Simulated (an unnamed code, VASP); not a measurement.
**HfSeS in two plane-wave programs**

Wanted: the spread between two codes on one cell, functional and k mesh. The cell is taken from a series of runs on this material, whose earlier steps may have relaxed, scaled, displaced or heated it; both programs get it as it stands.

Main program and level: unnamed code; plane waves, with VASP 6.6.1 beside it; zone-centre phonons at LDA.

### Step 1. Starting point

The cell holds 3 atoms: 1 Hf, 1 S and 1 Se. Its edges and angles: a = 3.547 Å, b = 3.547 Å, c = 30.000 Å, α = 90.0°, β = 90.0°, γ = 120.0°. Vacuum lies along c.

### Step 2. The unnamed code: zone-centre phonons, LDA

The unnamed code runs on its PAW soft_1 files.

Second derivatives magnify differences that forces hide, and they need a tight electronic threshold.

input.yaml reads:

```yaml
crystal:
  lattice:
    - [3.5466921255, 0.0, 0.0]
    - [-1.7733460627, 3.0715254801, 0.0]
    - [0.0, 0.0, 30.0]
  atoms:
    - { symbol: Hf, position: [0.0, 0.0, 0.3347233286] }
    - { symbol: S, position: [0.3333333333, 0.6666666667, 0.3819666858] }
    - { symbol: Se, position: [0.6666666667, 0.3333333333, 0.2799766522] }
  periodic: [true, true, false]
kpoints:
  mp_grid: { grid: [12, 12, 1] }
hamiltonian:
  xc: lda
  pseudopotentials: { kind: paw, paw: { folder: soft_1 }, xc_functional: pbe }
scf:
  occupations: { method: gaussian, width: 0.02 }
output:
  eigenvalues: true
phonons:
  method: dfpt
```

Started as:

```
dft run input.yaml --threads 8 --pin off --max-ram 16384MiB --backend cpu --events-out ev --progress --plain --runs-dir out
```

Numbers of over 12 decimals in the logs are rounded to 6 here.

What it wrote:

```text
Engine: dft, aarch64-unknown-linux-gnu
Pseudopotentials: kind: paw
Pseudopotential: Hf, paw, valence charge 26, recommended cutoff 420 eV (normal), soft_1/Hf.paw
Pseudopotential: S, paw, valence charge 6, recommended cutoff 420 eV (normal), soft_1/S.paw
Pseudopotential: Se, paw, valence charge 16, recommended cutoff 420 eV (normal), soft_1/Se.paw
Functional definition: SPW92
  exchange = slater_x
  correlation = pw_c
Crystal: 3 atoms, lattice volume = 326.813 Å³
Basis set: ecut = 420 eV, 6311 PW (Γ), exchange–correlation on 48×48×432 points (8 copies of the dense FFT grid, shifted against one another)
Bands: 29, of which v1, the nominal top of the filled ones, is band 24 counted from 1 (23 counted from 0)
Symmetry: 6 space group operations
k-points: 43 of 144 (irreducible under 2 space group operations, time reversal used)
Non-local potential: Hf, projectors of the file, l = 0: 3, l = 1: 2, l = 2: 2, l = 3: 3
Non-local potential: S, projectors of the file, l = 0: 2, l = 1: 2, l = 2: 1
Non-local potential: Se, projectors of the file, l = 0: 2, l = 1: 2, l = 2: 3, l = 3: 1
PAW form: soft (Blöchl's): semilocal exchange-correlation on the pseudo side does not see the compensation charge
PAW frozen core: Hf, regenerated for the run's functional, and the local potential with it (the file was generated under x = pbe(κ = 0.804, μ = 0.219515), c = pbe(β = 0.066725))
PAW frozen core: S, regenerated for the run's functional, and the local potential with it (the file was generated under x = pbe(κ = 0.804, μ = 0.219515), c = pbe(β = 0.066725))
PAW frozen core: Se, regenerated for the run's functional, and the local potential with it (the file was generated under x = pbe(κ = 0.804, μ = 0.219515), c = pbe(β = 0.066725))
PAW one-centre angular grid: Hf, 590 points (default); XC on 64 Gauss nodes
PAW one-centre angular grid: S, 110 points (default); XC on 64 Gauss nodes
PAW one-centre angular grid: Se, 590 points (default); XC on 64 Gauss nodes
Initial density: superposition of atomic densities (neutral atoms: chi_scale 0, normalization atom)
Initial wavefunctions: pseudopotential atomic-orbital guess
Functional: x = slater, c = lda
SCF iter   1: F=—  HF=-21735.160194 eV  |F-HF|=—  |Δ(HF+E_count)|=         —  Δρ=2.04e-2  dr2=1.99e0  ethr=3.10e-3  ⟨swp⟩=15.5  Hψ=8991  notcnv=0
preconditioner: auto → Resta (q_TF=auto, 1.982 Å⁻¹)  ε∞=1.9  [insulator: Δε(μ)=0.895 eV  Ē_g=11.953 eV  σ=0.020 eV  W_gap=1.00  n_scr=18 (ndim 8)  ℏωp=11.3 eV  f_vac=0.773  D(μ)=0.00/eV (n_scr^D=0)  ε∞_Penn≈1.9  vacuum switching on, ρ_ref=1.0e-2 e/Å³]
SCF iter   2: F=—  HF=-21734.540224 eV  |F-HF|=—  |Δ(HF+E_count)|=   6.20e-1  Δρ=7.53e-3  dr2=2.60e-1  ethr=3.10e-3  ⟨swp⟩=4.7  Hψ=2972  notcnv=0  defer=43
SCF iter   3: F=—  HF=-21734.494738 eV  |F-HF|=—  |Δ(HF+E_count)|=   4.55e-2  Δρ=4.27e-3  dr2=1.02e-1  ethr=5.42e-4  ⟨swp⟩=4.2  Hψ=2820  notcnv=0  defer=43
SCF iter   4: F=—  HF=-21734.477183 eV  |F-HF|=—  |Δ(HF+E_count)|=   1.76e-2  Δρ=1.80e-3  dr2=2.16e-2  ethr=2.13e-4  ⟨swp⟩=4.1  Hψ=2447  notcnv=0  defer=43
SCF iter   5: F=—  HF=-21734.480919 eV  |F-HF|=—  |Δ(HF+E_count)|=   3.74e-3  Δρ=1.35e-3  dr2=5.22e-2  ethr=4.50e-5  ⟨swp⟩=4.6  Hψ=2680  notcnv=0  defer=43  recentre
SCF iter   6: F=—  HF=-21734.475923 eV  |F-HF|=—  |Δ(HF+E_count)|=   5.00e-3  Δρ=8.58e-4  dr2=4.77e-3  ethr=4.50e-5  ⟨swp⟩=4.1  Hψ=2143  notcnv=0  defer=43
SCF iter   7: F=—  HF=-21734.475597 eV  |F-HF|=—  |Δ(HF+E_count)|=   3.26e-4  Δρ=2.11e-4  dr2=3.24e-4  ethr=9.94e-6  ⟨swp⟩=2.7  Hψ=1823  notcnv=0  defer=43
SCF iter   8: F=—  HF=-21734.475602 eV  |F-HF|=—  |Δ(HF+E_count)|=   4.58e-6  Δρ=6.50e-5  dr2=1.11e-5  ethr=6.74e-7  ⟨swp⟩=3.3  Hψ=2310  notcnv=0  defer=43
SCF iter   9: F=—  HF=-21734.475646 eV  |F-HF|=—  |Δ(HF+E_count)|=   4.39e-5  Δρ=9.92e-5  dr2=2.79e-5  ethr=2.31e-8  ⟨swp⟩=4.6  Hψ=3558  notcnv=0  defer=43
SCF iter  10: F=—  HF=-21734.475607 eV  |F-HF|=—  |Δ(HF+E_count)|=   3.84e-5  Δρ=2.57e-5  dr2=1.63e-6  ethr=2.31e-8  ⟨swp⟩=3.1  Hψ=2707  notcnv=0  defer=43
SCF iter  11: F=—  HF=-21734.475677 eV  |F-HF|=—  |Δ(HF+E_count)|=   6.98e-5  Δρ=5.69e-6  dr2=1.68e-7  ethr=3.39e-9  ⟨swp⟩=3.4  Hψ=2930  notcnv=0  defer=43
SCF iter  12: F=—  HF=-21734.475677 eV  |F-HF|=—  |Δ(HF+E_count)|=   2.70e-8  Δρ=3.09e-6  dr2=2.25e-8  ethr=3.50e-10  ⟨swp⟩=3.1  Hψ=2527  notcnv=0  defer=43
SCF iter  13: F=—  HF=-21734.475677 eV  |F-HF|=—  |Δ(HF+E_count)|=   3.29e-8  Δρ=6.21e-7  dr2=1.75e-9  ethr=4.69e-11  ⟨swp⟩=3.0  Hψ=2859  notcnv=0  defer=43
SCF iter  14: F=—  HF=-21734.475677 eV  |F-HF|=—  |Δ(HF+E_count)|=  8.88e-10  Δρ=1.62e-7  dr2=7.71e-10  ethr=3.64e-12  ⟨swp⟩=3.3  Hψ=2924  notcnv=0  defer=43
SCF iter  15: F=-21734.475677 eV  HF=-21734.475677 eV  |F-HF|=0.00e0  |Δ(HF+E_count)|=  1.53e-10  Δρ=3.82e-8  dr2=5.15e-12  ethr=1.00e-12  ⟨swp⟩=21.8  Hψ=11094  notcnv=0
SCF 1 converged in 15 iterations: F = -21734.475677 eV  dr2 = 5.15e-12
  greatest PAW one-centre occupation: 1.000 electrons in one spin orbital (limit 2), on the Se atom at site 2 (counted from 0), in its partial waves of l = 2
DFPT response loops at Γ: preconditioner auto → none (the input reference at scf.mixing.eps_inf says where Resta's filter doesn't serve); β = 0.50; Broyden in place of MSR1
SCF converged after 15 iterations
Free energy (F): -21734.475677 eV
Harris-Foulkes:  -21734.475677 eV  (|F-HF|=0.00e0)
Internal energy: -21734.475677 eV  (E = F + TS)
E sigma→0 (E₀):  -21734.475677 eV
Fermi energy:    -5.467346 eV
--- Per-component energies (eV) ---
  E_band       = -1308.917033
  E_kinetic    = 627.470261
  E_local      = -128766.607410  (includes V_loc(G=0)·N_el)
  E_nonlocal   = -240.252431
  E_hartree    = 63886.430391
  E_xc         = -438.233440
  E_vxc        = -429.624136  (∫ρ·V_xc dr)
  E_paw        = -10078.007965  (= ΣΔE_a)
  E_vpaw       = -272.763794  (= ΣTr[D̂ρ^β])
  E_aug_tail   = -0.000283  (compensation charges beyond the density's cutoff)
  E_ewald      = 53269.897554
  E_core_change = 4.827646  (= ΣΔE_core)
  E_smearing   = -0.000000  (= −TS)
  E_closure    = 0.000000  (closes the sum)
  Σ components = -21734.475677   (vs F -21734.475677, Δ=0.00e0)
--- Band table (eV; the first three rows and the last of 43) ---
  k-point 0: bands = [... 20 lower, -8.6493, -7.3179, -5.5794, -5.5794, -4.2228, -4.2228, -3.8024, -1.1112, ... 1 higher]
  k-point 1: bands = [... 20 lower, -8.6114, -7.0987, -6.2712, -5.8720, -4.2063, -3.8876, -3.5731, -1.0137, ... 1 higher]
  k-point 2: bands = [... 20 lower, -8.5284, -7.5530, -6.7676, -6.3325, -4.4621, -3.3146, -3.1719, -1.4107, ... 1 higher]
  k-point 42: bands = [... 20 lower, -9.0204, -8.5022, -8.3016, -7.5015, -3.7227, -3.2805, -1.8506, -1.0390, ... 1 higher]
--- Phonons (Γ-DFPT): 6 representative perturbations + reference, on 43 of 144 k-points (Σ response iterations 28) ---
  k mesh reduced under 2 symmetry operations, with k and −k counted as one. Each operation leaves every solved perturbation unchanged. A smaller set is not used because it would not reduce the number of displacements times k-points to solve
  ASR residual: 4.591e-5 → 0.000e0 eV/Å²; symmetrization residual: 2.368e-5 eV/Å²
  ASR residual per site (eV/Å²): 4.59e-5 3.20e-5 3.06e-5
  Γ frequencies (cm⁻¹): 0.00 0.00 0.00 106.25 106.25 229.73 232.59 232.59 325.13
  non-analytic LO–TO correction: not included (Born effective charges unavailable; polar crystals: no LO–TO splitting at Γ)
```

Wall time 50 s (8 threads of Arm Neoverse V1, shared host); peak memory 1.7 GiB.

(Continued in part 2 of 2.)

[Lines on the potential files, build, host, timing and source positions are cut from VASP's logs without a mark.]

[Logs are printed without paths, hosts, clocks, repeated set-up lines and the standing remarks that a program may print on its own settings, such as how far it seeks lower states.]

[Hosts, paths, dates, database ids (printed as entryN), source tags and the programs' standing remarks are cut or masked in the printed files.]
